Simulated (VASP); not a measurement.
All values below come from PBE GGA, VASP's PBE PAW potentials (set 64) (plane waves; VASP 6.6.1).

VASP input:

### POSCAR
```
NSi62
10.9370750
  0.9999999726   0.0000000000   0.0000000000
  0.0000000000   0.9999999726   0.0000000000
  0.0000000000   0.0000000000   0.9999999726
Si N
62 1
Direct
  0.4993902550   0.9984766595   0.9985852353
  0.6296199304   0.1223140829   0.1222182578
  0.7520661504   0.2479730634   0.9955205248
  0.8776593511   0.3704332423   0.1222523942
  0.7522108049   0.9959131761   0.2481902107
  0.8780088915   0.1219869624   0.3711395256
  0.0004649740   0.9995106831   0.9994355260
  0.1291369076   0.1236706526   0.1234393119
  0.2535873020   0.2505033646   0.9995572235
  0.3792691850   0.3759861698   0.1297140593
  0.4994668895   0.5004777859   0.0004212763
  0.6240061872   0.6206526728   0.1297361544
  0.7494423865   0.7463521566   0.9995660308
  0.8763023899   0.8708155056   0.1234410358
  0.2539565366   0.0002717949   0.2503293268
  0.3803514686   0.1306692492   0.3758379920
  0.5083486244   0.2476955779   0.2461381352
  0.7520950839   0.4914330722   0.2462595418
  0.8692513726   0.6195773597   0.3758143577
  0.5000825339   0.0009210497   0.5001907583
  0.6249620029   0.1305145015   0.6199862301
  0.7520721689   0.2478890898   0.4893663315
  0.8694500159   0.3750391803   0.6199696449
  0.7492998204   0.0003258790   0.7458631410
  0.8765657709   0.1233989167   0.8706876850
  0.0015583676   0.5005717524   0.9985877741
  0.1296170542   0.6221147455   0.1306895494
  0.2490106141   0.7509480078   0.0035487430
  0.3778555819   0.8703617831   0.1306790121
  0.0040475998   0.2477659243   0.2481618060
  0.1251145402   0.3751575359   0.3749274469
  0.2598521216   0.4999611594   0.2619684414
  0.3881922177   0.6118024243   0.4059004954
  0.5000304886   0.7401205141   0.2619655058
  0.6248170036   0.8748714588   0.3749462427
  0.0018508926   0.9981259284   0.5002184439
  0.1294118036   0.1306550526   0.6218612403
  0.2596262324   0.2620574561   0.4995434716
  0.3876964978   0.4055402488   0.6125837435
  0.5944488115   0.6123161642   0.6126416040
  0.7379496264   0.7403584090   0.4995211646
  0.8693464956   0.8705910798   0.6218629837
  0.2491172027   0.0039446809   0.7505705644
  0.3780954914   0.1305044344   0.8703966106
  0.5005832325   0.2617961493   0.7401317329
  0.6248129351   0.3751651259   0.8748677431
  0.7381839003   0.4993978832   0.7401645717
  0.8694747684   0.6218838866   0.8704011693
  0.9996583041   0.7459655563   0.2503382754
  0.1269989368   0.8729198194   0.3750745112
  0.9990387045   0.4999066000   0.5001596215
  0.1219295903   0.6275116196   0.6269552343
  0.2509523527   0.7490357704   0.5028364597
  0.3724762308   0.8780343453   0.6269732984
  0.9996262806   0.2506876402   0.7458502171
  0.1264819978   0.3751968535   0.8730936736
  0.2502668571   0.5036842473   0.7491589168
  0.3724498178   0.6274871964   0.8776337400
  0.4962470285   0.7497098700   0.7492071289
  0.6247667568   0.8734945357   0.8731287906
  0.9959889643   0.7508687863   0.7505438020
  0.1243695645   0.8755751141   0.8752159007
  0.4681271297   0.5318823927   0.5327034590
```

### INCAR
```
ALGO = Fast
EDIFF = 1E-6
ENCUT = 400
GGA = PE
ISMEAR = 0
ISPIN = 2
ISYM = 0
LASPH = .TRUE.
LCHARG = .FALSE.
LHYPERFINE = .TRUE.
LORBIT = 11
LREAL = Auto
LWAVE = .TRUE.
MAGMOM = 63*0.0159
NELM = 100
NELMIN = 4
NUPDOWN = 1
PREC = Normal
SIGMA = 0.05
SYSTEM = NSi62
```

KPOINTS:
```
Automatic mesh
0
Gamma
1 1 1
0 0 0
```

POTCAR, in this order: Si N (PBE.64 set). Program: vasp_gam. Read from the step before: WAVECAR.

Output

OSZICAR:
```
       N       E                     dE             d eps       ncg     rms          rms(c)
DAV:   1    -0.335713496515E+03   -0.33571E+03   -0.68886E-05   840   0.200E-02    0.959E-03
RMM:   2    -0.335713490658E+03    0.58566E-05   -0.20406E-05   701   0.819E-03    0.406E-03
RMM:   3    -0.335713490116E+03    0.54240E-06   -0.17544E-05   672   0.509E-03    0.362E-03
RMM:   4    -0.335713490277E+03   -0.16111E-06   -0.29392E-06   524   0.300E-03
   1 F= -.33571349E+03 E0= -.33569747E+03  d E =-.320391E-01  mag=     1.0000
```

File OUTCAR:
```
------------------------ aborting loop because EDIFF is reached ----------------------------------------
  FORCE on cell =-STRESS in cart. coord.  units (eV):
  Direction    XX          YY          ZZ          XY          YZ          ZX
  --------------------------------------------------------------------------------------
  Total       -9.3935959     -9.3787766     -8.3936315     -8.4898010      7.2942083     -7.3157593
  in kB      -11.5037364    -11.4855882    -10.2791439    -10.3969166      8.9327506     -8.9591427
  external PRESSURE =     -11.0894895 kB  Pullay stress =       0.0000000 kB
  volume of cell :     1308.29
      direct lattice vectors                 reciprocal lattice vectors
    10.937074700  0.000000000  0.000000000     0.091432127  0.000000000  0.000000000
     0.000000000 10.937074700  0.000000000     0.000000000  0.091432127  0.000000000
     0.000000000  0.000000000 10.937074700     0.000000000  0.000000000  0.091432127
 POSITION                                       TOTAL-FORCE (eV/Angst)
 -----------------------------------------------------------------------------------
      5.46187     10.92041     10.92160         0.004615     -0.004824     -0.000629
      6.88620      1.33776      1.33671        -0.024000      0.010571      0.005421
      8.22540      2.71210     10.88808         0.003507     -0.005963     -0.000328
      9.59903      4.05146      1.33708        -0.008354      0.022540      0.005337
      8.22699     10.89238      2.71447         0.001097      0.001975      0.003599
      9.60285      1.33418      4.05918        -0.001009     -0.000946      0.022958
      0.00509     10.93172     10.93090        -0.002207      0.000312      0.003644
      1.41238      1.35260      1.35006        -0.000413      0.002068      0.003982
      2.77350      2.73977     10.93223        -0.003597     -0.003986     -0.008667
      4.14810      4.11219      1.41869         0.003370     -0.004738      0.001161
      5.46271      5.47376      0.00461        -0.000164      0.001505     -0.004437
      6.82480      6.78812      1.41893         0.002042     -0.001435      0.000471
      8.19671      8.16291     10.93233         0.005169      0.005134     -0.006205
      9.58418      9.52417      1.35008        -0.002804      0.002098      0.003267
      2.77754      0.00297      2.73787        -0.001017      0.000753     -0.000714
      4.15993      1.42914      4.11057         0.008785      0.006310     -0.000105
      5.55985      2.70907      2.69203         0.013532      0.022233      0.007933
      8.22572      5.37484      2.69336        -0.018193     -0.012363      0.010664
      9.50707      6.77636      4.11031        -0.007357     -0.012319     -0.003670
      5.46944      0.01007      5.47062        -0.001892      0.005078      0.003001
      6.83526      1.42745      6.78084         0.006867     -0.001706     -0.007708
      8.22547      2.71118      5.35224        -0.004498      0.005792     -0.008586
      9.50924      4.10183      6.78065         0.000288     -0.008090     -0.007308
      8.19515      0.00356      8.15756         0.000098      0.002572      0.008020
      9.58707      1.34962      9.52278        -0.001938      0.004606     -0.001748
      0.01704      5.47479     10.92163         0.002763     -0.003674     -0.000739
      1.41763      6.80412      1.42936         0.009989     -0.000375     -0.006057
      2.72345      8.21317      0.03881         0.003487     -0.005386      0.004402
      4.13263      9.51921      1.42925         0.000741     -0.009531     -0.004971
      0.04427      2.70983      2.71416        -0.001833      0.002518      0.004545
      1.36839      4.10313      4.10061         0.000652      0.000509     -0.002375
      2.84202      5.46811      2.86517        -0.001955     -0.004772     -0.000254
      4.24569      6.69133      4.43936         0.005974     -0.005348      0.003775
      5.46887      8.09475      2.86514         0.003228      0.002266     -0.000501
      6.83367      9.56853      4.10082        -0.000872     -0.002481     -0.003545
      0.02024     10.91658      5.47093         0.005476     -0.002947     -0.006496
      1.41539      1.42898      6.80134         0.008648     -0.002104      0.002948
      2.83955      2.86614      5.46354         0.007675      0.000648     -0.006066
      4.24027      4.43542      6.69987         0.004724      0.000587      0.002648
      6.50153      6.69695      6.70051        -0.001355     -0.002865     -0.001665
      8.07101      8.09736      5.46330        -0.003248     -0.007109     -0.002319
      9.50811      9.52172      6.80136        -0.000970     -0.009103      0.000026
      2.72461      0.04314      8.20905        -0.002036      0.008861     -0.001256
      4.13526      1.42734      9.51959        -0.003995     -0.001353     -0.006563
      5.47492      2.86328      8.09488         0.000102      0.005880      0.002725
      6.83363      4.10321      9.56849        -0.004089      0.002864     -0.004253
      8.07357      5.46195      8.09524        -0.005494     -0.000908      0.000685
      9.50951      6.80159      9.51964         0.003785      0.003413     -0.004698
     10.93334      8.15868      2.73797        -0.001055     -0.000195     -0.000379
      1.38900      9.54719      4.10222         0.003133     -0.000905     -0.000117
     10.92656      5.46752      5.47028        -0.003169     -0.000809      0.003990
      1.33355      6.86314      6.85706         0.004457     -0.002391     -0.002440
      2.74468      8.19226      5.49956        -0.008070      0.006159     -0.004957
      4.07380      9.60313      6.85725         0.001622     -0.003098     -0.003596
     10.93299      2.74179      8.15742        -0.002285     -0.002823      0.007379
      1.38334      4.10356      9.54909         0.000165      0.001797      0.000515
      2.73719      5.50883      8.19361        -0.006060     -0.002628      0.005010
      4.07351      6.86287      9.59875        -0.000105      0.000982      0.000738
      5.42749      8.19963      8.19413         0.005024      0.005816      0.004757
      6.83312      9.55347      9.54947        -0.001466      0.001242     -0.000796
     10.89321      8.21231      8.20875        -0.005808     -0.000652      0.001940
      1.36024      9.57623      9.57230         0.008782     -0.009043     -0.010345
      5.11994      5.81724      5.82622         0.001512     -0.000219     -0.001053
 -----------------------------------------------------------------------------------
    total drift:                               -0.020821      0.023055      0.025473
  FREE ENERGIE OF THE ION-ELECTRON SYSTEM (eV)
  ---------------------------------------------------
  free  energy   TOTEN  =      -335.7134902772 eV

  energy  without entropy=     -335.6814511980  energy(sigma->0) =     -335.69747074

 total charge

# of ion       s       p       d       tot
------------------------------------------
    1        0.749   0.911   0.000   1.660
    2        0.740   0.943   0.000   1.682
    3        0.739   0.947   0.000   1.685
    4        0.740   0.943   0.000   1.682
    5        0.738   0.947   0.000   1.685
    6        0.740   0.943   0.000   1.683
    7        0.740   0.940   0.000   1.680
    8        0.738   0.944   0.000   1.681
    9        0.744   0.925   0.000   1.669
   10        0.742   0.928   0.000   1.670
   11        0.739   0.944   0.000   1.683
   12        0.742   0.928   0.000   1.670
   13        0.744   0.925   0.000   1.669
   14        0.738   0.944   0.000   1.681
   15        0.745   0.922   0.000   1.667
   16        0.743   0.924   0.000   1.667
   17        0.780   0.850   0.000   1.630
   18        0.780   0.850   0.000   1.630
   19        0.743   0.924   0.000   1.667
   20        0.739   0.943   0.000   1.682
   21        0.742   0.926   0.000   1.668
...
```
(Selected blocks of OUTCAR.)

At this cut-off the stress carries a Pulay error, which pulls relaxed volumes low.  The supercell is sampled at Γ alone, which is coarse: total energies, pressure and levels can be off, energies of defects by several tenths of an eV.

The cell is a supercell with a defect, built from Si (diamond): N_Si-vac_Si, a nitrogen on a silicon site next to a silicon vacancy, in the neutral state.  The smearing of 0.05 eV spreads the unpaired electron over two nearly degenerate levels.  This can suppress the Jahn–Teller distortion: the three silicon atoms around the vacancy stay almost equivalent here, so this needn't be the ground-state geometry or energy.
